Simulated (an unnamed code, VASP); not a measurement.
## GeS2 (1T-GeS2 monolayer) in two plane-wave programs

Aim: how closely do two programs agree when they are given the same cell, functional and k mesh? Of the first pair: The structure shown is the start of the unnamed-code relaxation below; VASP solves that cell, so the two are compared at the walk's first step.

Program: the unnamed code. Level of theory: plane waves, with VASP 6.6.1 beside it; PBE with D3(BJ). Results are calculated unless marked as measured.

## 1. Starting point

The cell holds 3 atoms: 2 S and 1 Ge. Cell: a = 3.450 Å, b = 3.450 Å, c = 34.589 Å, α = 90.0°, β = 90.0°, γ = 120.0°. Vacuum lies along c.

## 2. The unnamed code: relaxation, PBE with D3(BJ)

The unnamed code runs on its PAW soft_1 files.

The two programs are compared at the cell with which this relaxation starts, whose forces are those of its first step.

Input file input.yaml:

```yaml
crystal:
  lattice:
    - [3.45, 0.0, 0.0]
    - [-1.725, 2.9877876431, 0.0]
    - [0.0, 0.0, 34.5888543835]
  atoms:
    - { symbol: S, position: [0.6666666667, 0.3333333333, 0.4741411733] }
    - { symbol: Ge, position: [0.0, 0.0, 0.5] }
    - { symbol: S, position: [0.3333333333, 0.6666666667, 0.5258588267] }
  periodic: [true, true, false]
kpoints:
  mp_grid: { grid: [12, 12, 1] }
hamiltonian:
  xc: pbe
  dispersion: d3bj
  pseudopotentials: { kind: paw, paw: { folder: soft_1 } }
scf:
  occupations: { method: fermi_dirac, width: 0.05 }
  convergence: { dr2_threshold: 1.0e-09 }
relax:
  f_tol: 0.004
  max_steps: 90
  cell: {}
output:
  write_potential: true
  write_density: true
  volumetric_format: npy
```

The run is started by

```
dft run input.yaml --threads 2 --pin off --max-ram 3072MiB --backend cpu --events-out ev --progress --plain --runs-dir out
```

Numbers of over 12 decimals in the logs are rounded to 6 here.

Output:

```text
Warning: relax.cell: scf.convergence.dr2_threshold = 1e-9 eV is looser than the 2.15862920333e-10 eV advised for a relaxation that steers and ends on the stress (1e-10 eV for each atom of the cell: 3, times the square of relax.cell.stress_2d_tol = 0.05 N/m over 11.8 Å (the atoms' height at the walk's start and 5 Å past either face), 4.241e-2 GPa, over a crystal's default 0.05). What an SCF threshold leaves in a stress goes as its square root, and in the free energy as the threshold itself, and one threshold admits the most on a small cell: [figures from the program's tests cut] Set scf.convergence.dr2_threshold to 2.15862920333e-10 eV or tighter. [rest of the remark cut]
Engine: dft, x86_64-unknown-linux-gnu
Pseudopotentials: kind: paw
Pseudopotential: S, paw, valence charge 6, recommended cutoff 420 eV (normal), soft_1/S.paw
Pseudopotential: Ge, paw, valence charge 14, recommended cutoff 420 eV (normal), soft_1/Ge.paw
Functional definition: PBE
  parameter kappa = 0.804
  parameter beta = 0.066725
  exchange = pbe_x(kappa = kappa, mu = beta*pi^2/3)
  correlation = pbe_c(beta = beta)
Crystal: 3 atoms, lattice volume = 356.537 Å³
Basis set: ecut = 420 eV, 6907 PW (Γ), exchange–correlation on 48×48×480 points (8 copies of the dense FFT grid, shifted against one another)
Bands: 17, of which v1, the nominal top of the filled ones, is band 13 counted from 1 (12 counted from 0)
Symmetry: 12 space group operations
Space group: P-3m1 (ITA 164), of the structure as read, at distance tolerance 7.1e-5 Å
k-points: 19 of 144
Non-local potential: S, projectors of the file, l = 0: 2, l = 1: 2, l = 2: 1
Non-local potential: Ge, projectors of the file, l = 0: 2, l = 1: 2, l = 2: 3, l = 3: 1
PAW form: soft (Blöchl's): semilocal exchange-correlation on the pseudo side does not see the compensation charge
PAW one-centre angular grid: S, 110 points (default); XC on 64 Gauss nodes
PAW one-centre angular grid: Ge, 590 points (default); XC on 64 Gauss nodes
Initial density: superposition of atomic densities (neutral atoms: chi_scale 0, normalization atom)
Initial wavefunctions: pseudopotential atomic-orbital guess
Functional: x = pbe(κ = 0.804, μ = 0.219515), c = pbe(β = 0.066725)
SCF iter   1: F=—  HF=-6097.604795 eV  |F-HF|=—  |Δ(HF+E_count)|=         —  Δρ=2.27e-2  dr2=1.65e0  ethr=3.10e-3  ⟨swp⟩=15.9  Hψ=3714  notcnv=0
preconditioner: auto → Resta (q_TF=auto, 1.763 Å⁻¹)  ε∞=1.3  [insulator: Δε(μ)=1.642 eV  Ē_g=18.386 eV  σ=0.050 eV  W_gap=1.00  n_scr=18 (ndim 8)  ℏωp=10.0 eV  f_vac=0.824  D(μ)=0.00/eV (n_scr^D=0)  ε∞_Penn≈1.3  vacuum switching on, ρ_ref=2.5e-2 e/Å³]
SCF iter   2: F=—  HF=-6097.156424 eV  |F-HF|=—  |Δ(HF+E_count)|=   4.48e-1  Δρ=8.84e-3  dr2=1.18e-1  ethr=3.10e-3  ⟨swp⟩=4.2  Hψ=839  notcnv=0
SCF iter   3: F=—  HF=-6097.160112 eV  |F-HF|=—  |Δ(HF+E_count)|=   3.69e-3  Δρ=3.31e-3  dr2=1.71e-2  ethr=4.54e-4  ⟨swp⟩=3.5  Hψ=679  notcnv=0
SCF iter   4: F=—  HF=-6097.162933 eV  |F-HF|=—  |Δ(HF+E_count)|=   2.82e-3  Δρ=4.02e-4  dr2=3.00e-4  ethr=6.57e-5  ⟨swp⟩=3.3  Hψ=779  notcnv=0
SCF iter   5: F=—  HF=-6097.162757 eV  |F-HF|=—  |Δ(HF+E_count)|=   1.76e-4  Δρ=1.10e-4  dr2=4.40e-5  ethr=1.15e-6  ⟨swp⟩=3.4  Hψ=813  notcnv=0
SCF iter   6: F=—  HF=-6097.162748 eV  |F-HF|=—  |Δ(HF+E_count)|=   8.98e-6  Δρ=3.97e-5  dr2=4.19e-6  ethr=1.69e-7  ⟨swp⟩=3.2  Hψ=677  notcnv=0
SCF iter   7: F=—  HF=-6097.162749 eV  |F-HF|=—  |Δ(HF+E_count)|=   1.29e-6  Δρ=7.15e-6  dr2=1.37e-7  ethr=1.61e-8  ⟨swp⟩=3.1  Hψ=709  notcnv=0
SCF iter   8: F=—  HF=-6097.162730 eV  |F-HF|=—  |Δ(HF+E_count)|=   1.94e-5  Δρ=1.97e-6  dr2=7.84e-9  ethr=5.25e-10  ⟨swp⟩=3.6  Hψ=825  notcnv=0
SCF iter   9: F=-6097.162730 eV  HF=-6097.162730 eV  |F-HF|=6.38e-10  |Δ(HF+E_count)|=   6.24e-9  Δρ=5.16e-7  dr2=4.81e-10  ethr=3.85e-12  ⟨swp⟩=14.3  Hψ=2876  notcnv=0
SCF 1 converged in 9 iterations: F = -6097.162730 eV  dr2 = 4.81e-10
  greatest PAW one-centre occupation: 0.999 electrons in one spin orbital (limit 2), on the Ge atom at site 1 (counted from 0), in its partial waves of l = 2
relax step   1: F+E_penalty+E_count = -6097.16272995 eV  Δ(F+E_penalty+E_count) = +0.000e0 eV  max|allowed force component| = 6.282e0 eV/Å  Δτ_max = 0.0000 Å  P = +23.481 N/m  Ω = 356.537 Å³  fix = [c, alpha, beta]  reactions: c +0.000 N/m  (9 SCF iters, accepted)
[...]
relax step   5: F+E_penalty+E_count = -6100.41079876 eV  Δ(F+E_penalty+E_count) = -3.199e-2 eV  max|allowed force component| = 6.732e-2 eV/Å  Δτ_max = 0.0545 Å  P = +0.123 N/m  Ω = 349.026 Å³  energy of the carried Pulay correction = +5.887e-4 eV  fix = [c, alpha, beta]  reactions: c +0.000 N/m  (8 SCF iters, accepted)
[...]
relax step   6: F+E_penalty+E_count = -6100.41111574 eV  Δ(F+E_penalty+E_count) = -3.170e-4 eV  max|allowed force component| = 4.654e-3 eV/Å  Δτ_max = 0.0050 Å  P = -0.022 N/m  Ω = 349.323 Å³  energy of the carried Pulay correction = +5.652e-4 eV  fix = [c, alpha, beta]  reactions: c -0.000 N/m  (6 SCF iters, accepted)
[...]
relax step   7: F+E_penalty+E_count = -6100.41112578 eV  Δ(F+E_penalty+E_count) = -1.004e-5 eV  max|allowed force component| = 1.318e-5 eV/Å  Δτ_max = 0.0002 Å  P = -0.001 N/m  Ω = 349.233 Å³  energy of the carried Pulay correction = +5.723e-4 eV  fix = [c, alpha, beta]  reactions: c -0.000 N/m  (4 SCF iters, accepted)
[...]
relax step   8: F+E_penalty+E_count = -6100.41087951 eV  Δ(F+E_penalty+E_count) = +2.463e-4 eV  max|allowed force component| = 2.168e-4 eV/Å  Δτ_max = 0.0000 Å  P = -0.026 N/m  Ω = 349.233 Å³  fix = [c, alpha, beta]  reactions: c -0.000 N/m  stress off target by 2.57e-2 N/m on what of the cell is left free  SCF on the basis re-selected at this cell (its energy is not comparable with the rows above)  (5 SCF iters)
basis re-selected at this cell: Δ(F+E_penalty+E_count) = +2.463e-4 eV, ΔP = -0.025 N/m vs the last step (what re-selecting the basis moved, of the pressure what is left beyond the Pulay correction that the steps carried, after the strain that the cell walked since its last selection, with what the two solves' SCF thresholds leave and, on support functions, any second-order correction that the steps lacked; it is no m [...]
SCF converged after 5 iterations
Free energy (F): -6100.410880 eV
Harris-Foulkes:  -6100.410880 eV  (|F-HF|=3.81e-10)
Internal energy: -6100.410832 eV  (E = F + TS)
E sigma→0 (E₀):  -6100.410856 eV
Entropy (-TS):   -0.000047 eV (-0.016 meV/atom)
Fermi energy:    -6.004650 eV
--- Per-component energies (eV) ---
  E_band       = -497.062348
  E_kinetic    = 303.466930
  E_local      = -47284.536270  (includes V_loc(G=0)·N_el)
  E_nonlocal   = 290.844238
  E_hartree    = 23370.336240
  E_xc         = -247.911762
  E_vxc        = -228.712071  (∫ρ·V_xc dr)
  E_paw        = -3235.090237  (= ΣΔE_a)
  E_vpaw       = -318.800235  (= ΣTr[D̂ρ^β])
  E_aug_tail   = 0.000017  (compensation charges beyond the density's cutoff)
  E_ewald      = 20703.182660
  E_disp       = -0.702648  (pairwise vdW)
  E_smearing   = -0.000047  (= −TS)
  E_closure    = 0.000000  (closes the sum)
  Σ components = -6100.410880   (vs F -6100.410880, Δ=0.00e0)
--- Forces (eV/Å), atoms counted from 1 ---
  atom   1  S      0.00000000    -0.00000000    -0.00021677
  atom   2  Ge     0.00000000     0.00000000     0.00000000
  atom   3  S     -0.00000000     0.00000000     0.00021677
  max |Σ_I F_I| component: 1.05e-30 eV/Å
--- 2D stress c σ (N/m, compression-positive) ---
       -0.025693      -0.000000      -0.000000
       -0.000000      -0.025693       0.000000
       -0.000000       0.000000      -0.000000
  P = ½ c Tr σ = -0.0257 N/m
--- Band table (eV; the first three rows and the last of 19) ---
  k-point 0: bands = [... 9 lower, -6.9269, -6.9269, -6.5748, -6.5748, -4.0349, -2.2960, -1.4752, -1.4752]
  k-point 1: bands = [... 9 lower, -7.6144, -7.2865, -6.9229, -6.4245, -3.6708, -1.9155, -1.4303, -1.2766]
  k-point 2: bands = [... 9 lower, -7.8484, -7.8180, -7.5083, -6.3962, -3.6771, -1.6368, -0.7985, -0.5823]
  k-point 18: bands = [... 9 lower, -10.8071, -10.4483, -7.4079, -7.4079, -4.2906, -0.3148, -0.3148, 0.8835]
  the weakly bound empty levels are not read free of the cell's end (no_gap_told)
--- Relaxed structure (7 steps of the walk, 7 accepted, 1 SCFs on fresh bases) ---
  F+E_penalty+E_count = -6100.41087951 eV   max|allowed force component| = 2.168e-4 eV/Å   (the final SCF, on the basis selected at the relaxed cell)
  cell:  # Å, volume = 349.2334 Å³
    - [3.414479, 0, 0]
    - [-1.707240, 2.957026, 0]
    - [0, 0, 34.5888543835]
  atoms:
    - { symbol: S, position: [0.666667, 0.333333, 0.459572] }
    - { symbol: Ge, position: [0, 0, 0.500000] }
    - { symbol: S, position: [0.333333, 0.666667, 0.540428] }
```

Run time: 38 s. Hardware: 2 threads of Intel Xeon Platinum 8259CL at 2.50GHz (Skylake/Cascade Lake), shared host; peak memory 0.64 GiB.

Reading the cycles: dr2 is the Hartree energy of the density residual (eV), the measure of convergence; HF is the Harris–Foulkes estimate of the energy, which meets the free energy F at convergence.

## 3. VASP: single point, PBE with D3(BJ), start cell, pair 1

The same cell, functional, mesh and smearing now go to VASP, with its own data sets.

Lines of VASP's logs that name or quote its potential files are left out.

Input file INCAR:

```
SYSTEM = GeS2
PREC = Accurate
ENCUT = 410
EDIFF = 1E-06
NELM = 120
ISMEAR = -1
SIGMA = 0.05
LREAL = .FALSE.
ALGO = Normal
GGA = PE
IVDW = 12
NBANDS = 19
LORBIT = 11
LWAVE = .FALSE.
LCHARG = .FALSE.
ISIF = 2
LDIPOL = .TRUE.
IDIPOL = 3
DIPOL = 0.5 0.5 0.5
LVHAR = .TRUE.
LASPH = .TRUE.
GGA_COMPAT = .FALSE.
EFERMI = MIDGAP
NELMDL = -8
```

Input file POSCAR:

```
GeS2
1.0
    3.4500000000      0.0000000000      0.0000000000
   -1.7250000000      2.9877880000      0.0000000000
    0.0000000000      0.0000000000     34.5888540000
S Ge
2 1
Direct
    0.6666666109      0.3333332218      0.4741411785
    0.3333332218      0.6666664435      0.5258588215
    0.0000000000      0.0000000000      0.5000000000
```

Input file KPOINTS:

```
Automatic mesh
0
Gamma
12 12 1
0 0 0
```

PAW data sets: S and Ge_d (PBE family, release 64).

The run is started by

```
mpirun -np 1 vasp_std
```

Output:

```text
[banner, memory and clock lines left out]
running    1 mpi-ranks, on    1 nodes
 distrk:  each k-point on    1 cores,    1 groups
 distr:  one band on    1 cores,    1 groups

 POSCAR found type information on POSCAR S Ge
 POSCAR found :  2 types and       3 ions
 LDA part: xc-table for (Slater+PW92), standard interpolation
 POSCAR, INCAR and KPOINTS ok, starting setup
 FFT: planning ... GRIDC
 FFT: planning ... GRID_SOFT
 FFT: planning ... GRID
 WAVECAR not read
 entering main loop
       N       E                     dE             d eps       ncg     rms          rms(c)
DAV:   1     0.197632682276E+03    0.19763E+03   -0.10144E+04   832   0.102E+03
DAV:   2     0.170876937149E+02   -0.18054E+03   -0.17547E+03   954   0.221E+02
DAV:   3    -0.963801728990E+01   -0.26726E+02   -0.26623E+02   967   0.107E+02
DAV:   4    -0.106293389134E+02   -0.99132E+00   -0.99002E+00  1102   0.270E+01
DAV:   5    -0.106451600366E+02   -0.15821E-01   -0.15815E-01  1139   0.293E+00
DAV:   6    -0.106455381062E+02   -0.37807E-03   -0.37806E-03  1133   0.402E-01
DAV:   7    -0.106455514356E+02   -0.13329E-04   -0.13329E-04  1160   0.678E-02
DAV:   8    -0.106455522252E+02   -0.78962E-06   -0.78966E-06  1090   0.151E-02    0.164E+01
DAV:   9    -0.101471126792E+02    0.49844E+00   -0.84471E-01  1068   0.103E+01    0.107E+01
DAV:  10    -0.100847279553E+02    0.62385E-01   -0.77540E-01   983   0.587E+00    0.114E+00
DAV:  11    -0.100551826478E+02    0.29545E-01   -0.17808E-01   951   0.435E+00    0.729E-01
DAV:  12    -0.100559042727E+02   -0.72162E-03   -0.74100E-03   908   0.576E-01    0.540E-01
DAV:  13    -0.100559214302E+02   -0.17158E-04   -0.17720E-03  1147   0.825E-01    0.526E-01
DAV:  14    -0.100558098175E+02    0.11161E-03   -0.51523E-04  1016   0.263E-01    0.445E-01
[...]
DAV:  19    -0.100559220849E+02   -0.31744E-04   -0.12777E-05  1060   0.273E-02    0.835E-03
DAV:  20    -0.100559713609E+02   -0.49276E-04   -0.10963E-06   817   0.770E-03    0.109E-02
DAV:  21    -0.100560044042E+02   -0.33043E-04   -0.83020E-07   803   0.386E-03    0.973E-03
DAV:  22    -0.100560160074E+02   -0.11603E-04   -0.21798E-07   846   0.457E-03    0.768E-03
DAV:  23    -0.100560223036E+02   -0.62962E-05   -0.22066E-07   783   0.384E-03    0.410E-03
DAV:  24    -0.100560243038E+02   -0.20002E-05   -0.46173E-08   791   0.132E-03    0.242E-03
DAV:  25    -0.100560254844E+02   -0.11806E-05   -0.30196E-08   778   0.118E-03    0.127E-03
DAV:  26    -0.100560259487E+02   -0.46425E-06   -0.10680E-08   755   0.644E-04
   1 F= -.10806676E+02 E0= -.10806676E+02  d E =-.220498E-06
```

(Continued in part 2 of 2.)

[Lines on the potential files, build, host, timing and source positions are cut from VASP's logs without a mark.]

[Logs are printed without paths, hosts, clocks, repeated set-up lines and the standing remarks that a program may print on its own settings, such as how far it seeks lower states.]

[Hosts, paths, dates, database ids (printed as entryN), source tags and the programs' standing remarks are cut or masked in the printed files.]

[VASP runs that did not converge can be left out without a line of their own.]
